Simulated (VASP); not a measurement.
# Ga3Mo3Cl (Pm-3m) in VASP: notebook

The runs below take Ga3Mo3Cl through relaxation of cell and atoms, relaxation of the atoms, molecular dynamics, with PBE, LDA, BLYP.

Program: VASP 6.6.1. These are calculated values, not measurements. Logs are shortened: lines on timing, memory, paths and dates and some standing lists are left out, and cuts for length are marked.

### 1 Starting point

It takes space group Pm-3m (No. 221, cubic). Conventional cell: a = 4.820 Å, b = 4.820 Å, c = 4.820 Å, α = 90.00°, β = 90.00°, γ = 90.00°. Ga (site symmetry 4/mmm) has 4 Mo at 2.41 Å as nearest neighbours. Mo (site symmetry 4/mmm) is surrounded by 4 Ga at 2.41 Å and 2 Cl at 2.41 Å. Around Cl (site symmetry m-3m) lie 6 Mo at 2.41 Å.

The cell was built by a generator and needn't be a form met in nature.

### 2 Relaxation of cell and atoms, PBE

The input, INCAR:

```
SYSTEM = Ga3Mo3Cl
  PREC = Accurate
  ENCUT = 600
  EDIFF = 1E-6
  ISMEAR = 0
  SIGMA = 0.05
  LREAL = .FALSE.
  LASPH = .TRUE.
  NELM = 80
  ALGO = Fast
  ISIF = 3
  LWAVE = .FALSE.
  LCHARG = .FALSE.
  GGA = PE
  IBRION = 2
  NSW = 60
  EDIFFG = -0.01
```

The input, KPOINTS:

```
Automatic mesh
0
G
  6 6 6
  0 0 0
```

The input, POSCAR:

```
Ga3Mo3Cl
1.0
    4.8202472900      0.0000000000      0.0000000000
    0.0000000000      4.8202472900      0.0000000000
    0.0000000000      0.0000000000      4.8202472900
Ga Mo Cl
3 3 1
Direct
    0.0000000000      0.5000000000      0.0000000000
    0.0000000000      0.0000000000      0.5000000000
    0.5000000000      0.0000000000      0.0000000000
    0.5000000000      0.0000000000      0.5000000000
    0.5000000000      0.5000000000      0.0000000000
    0.0000000000      0.5000000000      0.5000000000
    0.5000000000      0.5000000000      0.5000000000
```

Potentials or basis: VASP PAW PBE potentials, release 64 (Ga_d, Mo_sv, Cl).

Command:

```console
> cat potpaw_PBE.64/Ga_d/POTCAR potpaw_PBE.64/Mo_sv/POTCAR potpaw_PBE.64/Cl/POTCAR > POTCAR
> mpirun -np 1 vasp_std > vasp.out
```

OUTCAR:

```text
SYSTEM = Ga3Mo3Cl
   PREC = Accurate
   ENCUT = 600
   EDIFF = 1E-6
   ISMEAR = 0
   LREAL = .FALSE.
   LASPH = .TRUE.
   NELM = 80
   ISIF = 3
   GGA = PE
   IBRION = 2
   NSW = 60
   EDIFFG = -0.01

 ion  position               nearest neighbor table
   1  0.000  0.500  0.000-   5 2.41   6 2.41   6 2.41   5 2.41
   2  0.000  0.000  0.500-   4 2.41   6 2.41   6 2.41   4 2.41
   3  0.500  0.000  0.000-   4 2.41   5 2.41   4 2.41   5 2.41
   4  0.500  0.000  0.500-   2 2.41   3 2.41   7 2.41   3 2.41   7 2.41   2 2.41   5 3.41   5 3.41
                             6 3.41   5 3.41   5 3.41   6 3.41   6 3.41   6 3.41
   5  0.500  0.500  0.000-   1 2.41   3 2.41   7 2.41   7 2.41   3 2.41   1 2.41   6 3.41   6 3.41
                             4 3.41   4 3.41   4 3.41   4 3.41   6 3.41   6 3.41
   6  0.000  0.500  0.500-   1 2.41   2 2.41   7 2.41   1 2.41   2 2.41   7 2.41   5 3.41   4 3.41
                             4 3.41   4 3.41   5 3.41   5 3.41   5 3.41   4 3.41
   7  0.500  0.500  0.500-   4 2.41   5 2.41   6 2.41   5 2.41   4 2.41   6 2.41

  LATTYP: Found a simple cubic cell.
 ALAT       =     4.8202472900

  Lattice vectors:

 A1 = (   4.8202472900,   0.0000000000,   0.0000000000)
 A2 = (   0.0000000000,   4.8202472900,   0.0000000000)
 A3 = (   0.0000000000,   0.0000000000,   4.8202472900)

Analysis of symmetry for initial positions (statically):
=====================================================================
 Subroutine PRICEL returns:
 Original cell was already a primitive cell.

 Routine SETGRP: Setting up the symmetry group for a
 simple cubic supercell.

 Subroutine GETGRP returns: Found 48 space group operations
 (whereof 48 operations were pure point group operations)
 out of a pool of 48 trial point group operations.

The static configuration has the point symmetry O_h .

Analysis of symmetry for dynamics (positions and initial velocities):
=====================================================================
 Subroutine PRICEL returns:
 Original cell was already a primitive cell.

 Routine SETGRP: Setting up the symmetry group for a
 simple cubic supercell.

 Subroutine GETGRP returns: Found 48 space group operations
 (whereof 48 operations were pure point group operations)
 out of a pool of 48 trial point group operations.

The dynamic configuration has the point symmetry O_h .

 Subroutine INISYM returns: Found 48 space group operations
 (whereof 48 operations are pure point group operations),
 and found     1 'primitive' translations

----------------------------------------------------------------------------------------

                                     Primitive cell

[... 91 lines left out ...]
   LSORBIT =      F    spin-orbit coupling
   LASPH  =      T    aspherical Exc in radial PAW
   ENCUT  =  600.0 eV  44.10 Ry    6.64 a.u.   9.63  9.63  9.63*2*pi/ulx,y,z
   NELM   =     80;   NELMIN=  2; NELMDL= -5     # of ELM steps
   EDIFF  = 0.1E-05   stopping-criterion for ELM
   LREAL  =      F    real-space projection
   EDIFFG = -.1E-01   stopping-criterion for IOM
   NSW    =     60    number of steps for IOM
   IBRION =      2    ionic relax: 0-MD 1-quasi-New 2-CG
   NFREE  =      1    steps in history (QN), initial steepest desc. (CG)
   ISIF   =      3    stress and relaxation
   ISYM   =      2    0-nonsym 1-usesym 2-fastsym
   POTIM  = 0.5000    time-step for ionic-motion
   TEBEG  =    0.0;   TEEND  =   0.0 temperature during run
   PSTRESS=    0.0 pullay stress
   NELECT =      88.0000    total number of electrons
   NUPDOWN=      -1.0000    fix difference up-down
   EMIN   =  10.00;   EMAX   =-10.00  energy-range for DOS
   EFERMI =   0.00;   METHOD = LEGACY
   ISMEAR =     0;   SIGMA  =   0.05  broadening in eV -4-tet -1-fermi 0-gaus
   EFERMI_NEDOS =   21; number of points for ismear=-14 and -15
   IALGO  =     68    algorithm
   IMIX   =      4    mixing-type and parameters
     AMIX     =   0.40;   BMIX     =  1.00
     AMIX_MAG =   1.60;   BMIX_MAG =  1.00
  volume/ion in A,a.u.               =      16.00       107.97
  Fermi-wavevector in a.u.,A,eV,Ry     =   1.510659  2.854731 31.049722  2.282090
  Thomas-Fermi vector in A             =   2.620819
   LORBIT       =      0    0 simple, 1 ext, 2 COOP (PROOUT), +10 PAW based schemes
   GGA     = PE    functional components
   LHFCALC =     F    Hartree Fock is set to
   AEXX    =    0.0000 exact exchange contribution
   IVDW    =     0    specifies the selected vdW correction
   LEPSILON=     F    determine dielectric tensor
   LRPA    =     F    only Hartree local field effects (RPA)
 conjugate gradient relaxation of ions
 non-spin polarized calculation
 RMM-DIIS sequential band-by-band and
 Gauss-broadening in eV      SIGMA  =   0.05
  energy-cutoff  :      600.00
  volume of cell :      112.00
 maximum number of plane-waves:      3771
 NGX is ok and might be reduce to    40
   NGX = 19   NGY = 19   NGZ = 19

--------------------------------------- Ionic step        1  -------------------------------------------

 number of electron      88.0000046 magnetization

 Free energy of the ion-electron system (eV)
  ---------------------------------------------------
  ext. energy  EPLUGINS =         0.00000000
  ---------------------------------------------------
  free energy    TOTEN  =       -36.65606206 eV

  energy without entropy =      -36.63806573  energy(sigma->0) =      -36.64706389

------------------------ aborting loop because EDIFF is reached ----------------------------------------

  FORCE on cell =-STRESS in cart. coord.  units (eV):
  Direction    XX          YY          ZZ          XY          YZ          ZX
  --------------------------------------------------------------------------------------
  -------------------------------------------------------------------------------------
  Total       16.5293235     16.5293235     16.5293235      0.0000000     -0.0000000      0.0000000
  in kB      236.4600101    236.4600101    236.4600101      0.0000000     -0.0000000      0.0000000
  external PRESSURE =     236.4600101 kB  Pullay stress =       0.0000000 kB
[... 110 lines left out ...]
--------------------------------------- Ionic step        4  -------------------------------------------

 number of electron      88.0000064 magnetization

 Free energy of the ion-electron system (eV)
  ---------------------------------------------------
  ext. energy  EPLUGINS =         0.00000000
  ---------------------------------------------------
  free energy    TOTEN  =       -37.86329681 eV

  energy without entropy =      -37.84347553  energy(sigma->0) =      -37.85338617

 E-fermi :   7.4542     XC(G=0): -11.2960

 val. band max:        7.4384928205   @ k =   0.5000   0.5000   0.1667
 cond. band min:       7.4688608016   @ k =   0.5000   0.5000   0.1667
 fundamental gap:      0.0303679810
 Fermi energy:         7.4542070939

 k-point     1 :       0.0000    0.0000    0.0000
  band No.  band energies     occupation
      1     -53.5269      2.00000
      2     -53.5156      2.00000
      3     -53.5156      2.00000
      4     -28.0103      2.00000
      5     -28.0103      2.00000
      6     -28.0103      2.00000
[... 1123 lines left out ...]
  FREE ENERGIE OF THE ION-ELECTRON SYSTEM (eV)
  ---------------------------------------------------
  free  energy   TOTEN  =       -37.8632968091 eV

  energy  without entropy=      -37.8434755255  energy(sigma->0) =      -37.85338617

 reached required accuracy - stopping structural energy minimisation
```

It took 18 min on 1 thread of Intel Xeon Platinum 8559C (Emerald Rapids), shared host; peak memory 0.32 GiB.

What came out:

- Free energy: -37.8633 eV
- Relaxed volume: 18.71 Å³/atom
- Relaxed cell: a = 5.079 Å, b = 5.079 Å, c = 5.079 Å, α = 90.00°, β = 90.00°, γ = 90.00°
- Space group after relaxing (to 0.05 Å): Pm-3m (No. 221)
- Energy gained by relaxing: 172.5 meV/atom
- Ionic steps: 4
- Pressure after relaxing: -0.1 GPa
- Band gap on the k mesh: none (metal or under the smearing width)

The path:
| step | energy change (eV) | largest force (eV/Å) | pressure (GPa) | volume (Å³) |
| --- | --- | --- | --- | --- |
| 1 | 0.0000 | 0.0000 | 23.65 | 112.00 |
| 2 | -0.1456 | 0.0000 | -12.13 | 154.80 |
| 3 | -1.1999 | 0.0000 | -0.38 | 131.40 |
| 4 | -1.2072 | 0.0000 | -0.06 | 130.99 |

Final structure:
```
CELL_PARAMETERS angstrom
5.07867 0.00000 0.00000
0.00000 5.07867 0.00000
0.00000 0.00000 5.07867
ATOMIC_POSITIONS crystal
Ga 0.00000 0.50000 0.00000
Ga 0.00000 0.00000 0.50000
Ga 0.50000 0.00000 0.00000
Mo 0.50000 0.00000 0.50000
Mo 0.50000 0.50000 0.00000
Mo 0.00000 0.50000 0.50000
Cl 0.50000 0.50000 0.50000
```

Caveat: the volume moved by over 15 % at a fixed basis, so the end points are rough.

(Part 1 of 2 ends here.)
